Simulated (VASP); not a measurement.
Wanted: the native input for a VASP 6.6.1 run.

- Task: single point
- Functional: PBEsol
- Potentials or basis: VASP PAW PBE potentials, release 64 (Ta_pv, N, W_sv)
- Cutoff: 520 eV
- k mesh: 8 × 8 × 1
- Occupations: methfessel-paxton, width 0.1 eV
- Spin: no spin polarisation
- Dipole correction: yes
- Further INCAR settings: ALGO = Fast; EDIFF = 1e-06; NBANDS = 72

The structure of TaWN (an interface model) lies in POSCAR:

```
TaWN
1.0
    3.0934661976      0.0000000000      0.0000000000
    0.0000000000      3.0934661976      0.0000000000
    0.0000000000      0.0000000000     25.7779452435
Ta N W
4 4 4
Direct
    0.0000000000      0.0000000000      0.2327571086
    0.5000000000      0.5000000000      0.3208865360
    1.0000000000      1.0000000000      0.3993814851
    0.5000000000      0.5000000000      0.4965993667
    0.5000000000      0.5000000000      0.2327571086
    0.0000000000      1.0000000000      0.3113513449
    0.5000000000      0.5000000000      0.4099808711
    0.0000000000      1.0000000000      0.4838264799
    0.0000000000      0.0000000000      0.5676609605
    0.5000000000      0.5000000000      0.6274563871
    1.0000000000      0.0000000000      0.6917888645
    0.5000000000      0.5000000000      0.7475978871
```

The cell was built by a generator and needn't be a form met in nature.

These files were run (other wordings do the same):

INCAR

```
ALGO = Fast ; DIPOL = 0.5 0.5 0.460
EDIFF = 1E-6 ; ENCUT = 520
GGA = PS ; IDIPOL = 3
ISIF = 2 ; ISMEAR = 1
LASPH = True ; LCHARG = False
LDIPOL = True ; LREAL = False
LWAVE = False ; NBANDS = 72
NELM = 100 ; PREC = Accurate
SIGMA = 0.1
```

KPOINTS

```
k-points
0
Gamma
  8 8 1
```

Potentials or basis: VASP PAW PBE potentials, release 64 (Ta_pv, N, W_sv).

The run is started by

```console
$ cat potpaw_PBE.64/Ta_pv/POTCAR potpaw_PBE.64/N/POTCAR potpaw_PBE.64/W_sv/POTCAR > POTCAR
$ mpirun -np 1 vasp_std > vasp.out
```

It gave:

The largest force is 0.653 eV/Å and the band gap on the k mesh is none (metal or under the smearing width).

Caveat: the PAW data sets were made with another functional, which shifts forces and pressure a little.

It took 9.3 min on 1 thread of Intel(R) Xeon(R) Platinum 8488C (Sapphire Rapids) (shared host), peak memory 0.46 GiB.
